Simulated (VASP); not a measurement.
Output of a VASP run:

**OSZICAR**
```
...
DAV:   7    -0.379293223578E+02    0.50469E-06   -0.67989E-07   694   0.487E-03
  17 F= -.37929322E+02 E0= -.37929322E+02  d E =-.102567E-02
       N       E                     dE             d eps       ncg     rms          rms(c)
DAV:   1    -0.379442540253E+02   -0.14931E-01   -0.59263E-01  1008   0.480E+00    0.711E-01
DAV:   2    -0.379344506170E+02    0.98034E-02   -0.81387E-02  1180   0.157E+00    0.415E-01
DAV:   3    -0.379313793363E+02    0.30713E-02   -0.14139E-02  1088   0.566E-01    0.152E-01
DAV:   4    -0.379304273694E+02    0.95197E-03   -0.39110E-03  1158   0.319E-01    0.687E-02
DAV:   5    -0.379303643061E+02    0.63063E-04   -0.26914E-04  1219   0.693E-02    0.316E-02
DAV:   6    -0.379303406823E+02    0.23624E-04   -0.33696E-05  1109   0.261E-02    0.149E-02
DAV:   7    -0.379303298286E+02    0.10854E-04   -0.22790E-05   997   0.234E-02    0.463E-03
DAV:   8    -0.379303297023E+02    0.12629E-06   -0.18824E-06   923   0.731E-03
  18 F= -.37930330E+02 E0= -.37930330E+02  d E =-.100734E-02
       N       E                     dE             d eps       ncg     rms          rms(c)
DAV:   1    -0.379485239082E+02   -0.18194E-01   -0.76443E-01  1008   0.546E+00    0.807E-01
DAV:   2    -0.379359333680E+02    0.12591E-01   -0.10708E-01  1180   0.179E+00    0.473E-01
DAV:   3    -0.379319468808E+02    0.39865E-02   -0.18374E-02  1088   0.646E-01    0.173E-01
DAV:   4    -0.379307083452E+02    0.12385E-02   -0.51134E-03  1158   0.363E-01    0.784E-02
DAV:   5    -0.379306223040E+02    0.86041E-04   -0.35806E-04  1219   0.794E-02    0.359E-02
DAV:   6    -0.379305901056E+02    0.32198E-04   -0.45342E-05  1245   0.301E-02    0.170E-02
DAV:   7    -0.379305742529E+02    0.15853E-04   -0.31212E-05   997   0.269E-02    0.543E-03
DAV:   8    -0.379305738149E+02    0.43798E-06   -0.27529E-06  1024   0.811E-03
  19 F= -.37930574E+02 E0= -.37930574E+02  d E =-.125146E-02
       N       E                     dE             d eps       ncg     rms          rms(c)
DAV:   1    -0.379311383417E+02   -0.56409E-03   -0.23313E-02  1022   0.948E-01    0.139E-01
DAV:   2    -0.379307574479E+02    0.38089E-03   -0.30971E-03  1187   0.307E-01    0.811E-02
DAV:   3    -0.379306418457E+02    0.11560E-03   -0.56061E-04  1102   0.111E-01    0.301E-02
DAV:   4    -0.379306050347E+02    0.36811E-04   -0.15506E-04  1151   0.635E-02    0.137E-02
DAV:   5    -0.379306019777E+02    0.30570E-05   -0.10937E-05  1098   0.139E-02    0.597E-03
DAV:   6    -0.379306010951E+02    0.88258E-06   -0.10860E-06   680   0.507E-03
  20 F= -.37930601E+02 E0= -.37930601E+02  d E =-.127874E-02
       N       E                     dE             d eps       ncg     rms          rms(c)
DAV:   1    -0.379335853277E+02   -0.29834E-02   -0.13030E-01  1008   0.225E+00    0.329E-01
DAV:   2    -0.379314370652E+02    0.21483E-02   -0.16303E-02  1180   0.725E-01    0.191E-01
DAV:   3    -0.379307864652E+02    0.65060E-03   -0.30701E-03  1088   0.260E-01    0.712E-02
DAV:   4    -0.379305748574E+02    0.21161E-03   -0.87073E-04  1165   0.151E-01    0.321E-02
DAV:   5    -0.379305558984E+02    0.18959E-04   -0.61043E-05  1226   0.331E-02    0.142E-02
DAV:   6    -0.379305501425E+02    0.57559E-05   -0.72097E-06  1076   0.115E-02    0.708E-03
DAV:   7    -0.379305471708E+02    0.29717E-05   -0.53370E-06   983   0.105E-02    0.195E-03
DAV:   8    -0.379305470655E+02    0.10532E-06   -0.27867E-07   567   0.301E-03
  21 F= -.37930547E+02 E0= -.37930547E+02  d E =-.122471E-02
```

**OUTCAR**
```
------------------------ aborting loop because EDIFF is reached ----------------------------------------
  FORCE on cell =-STRESS in cart. coord.  units (eV):
  Direction    XX          YY          ZZ          XY          YZ          ZX
  --------------------------------------------------------------------------------------
  Total        0.0534839      0.0534839      0.1193038      0.0000000     -0.0000000      0.0000000
  in kB        0.5235593      0.5235595      1.1678766      0.0000000     -0.0000000      0.0000000
  external PRESSURE =       0.7383318 kB  Pullay stress =       0.0000000 kB
  volume of cell :      163.67
      direct lattice vectors                 reciprocal lattice vectors
     1.671375688 -2.894908049 -0.000000000     0.299154764 -0.172717058  0.000000000
     1.671375688  2.894908049  0.000000000     0.299154764  0.172717058  0.000000000
    -0.000000000  0.000000000 16.913325479    -0.000000000 -0.000000000  0.059124978
  FREE ENERGIE OF THE ION-ELECTRON SYSTEM (eV)
  ---------------------------------------------------
  free  energy   TOTEN  =       -37.9305470655 eV

  energy  without entropy=      -37.9305470655  energy(sigma->0) =      -37.93054707

 reached required accuracy - stopping structural energy minimisation
```
(Selected blocks of OUTCAR.)

File POSCAR:
```
MoSe2
1
    1.6720332053    -2.8960469029    -0.0000000000
    1.6720332053     2.8960469029     0.0000000000
    0.0000000000     0.0000000000    15.2535633976
Mo Se
2 4
Direct
  0.3333330000   0.6666670000   0.2500000000
  0.6666670000   0.3333330000   0.7500000000
  0.3333330000   0.6666670000   0.8596118889
  0.6666670000   0.3333330000   0.3596118889
  0.6666670000   0.3333330000   0.1403881111
  0.3333330000   0.6666670000   0.6403881111
```

Problem. Write an INCAR and KPOINTS that could have produced this output.

Solution. One answer among several that fit: the input of the run itself, revPBE GGA, plane waves, VASP's PBE PAW potentials (set 64).

**INCAR**
```
PREC=Accurate
LCHARG=.FALSE.
ISIF=3   # ions, shape and volume
ALGO=Normal
LREAL=.FALSE.   # projection in real space or not
LMAXMIX=4
IBRION=2   # conjugate gradients
EDIFF=1E-6   # SCF stop (eV)
NELM=100   # most electronic steps
NSW=60   # most ionic steps
GGA=RE   # revPBE
ENCUT=520
EDIFFG=-0.02   # ionic stop
LASPH=.TRUE.
SIGMA=0.05   # width (eV)
SYSTEM=MoSe2
LWAVE=.FALSE.
ISMEAR=0   # Gaussian
```

File KPOINTS:
```
kpoints
0
gamma
7 7 2
0 0 0
```

POTCAR, in this order: Mo_sv Se (PBE.64 set). Program: vasp_std.

Energy and stress use the plane-wave basis of the starting cell. Without a dispersion term in the relaxation, distances and binding between the weakly bound layers, chains or molecules are unreliable, and so is what depends on them.

The compound is MoSe2 in the 2H layered structure. This run relaxes it. Symmetry was kept, so distortions that lower it aren't found. The start is the result of an earlier pass.
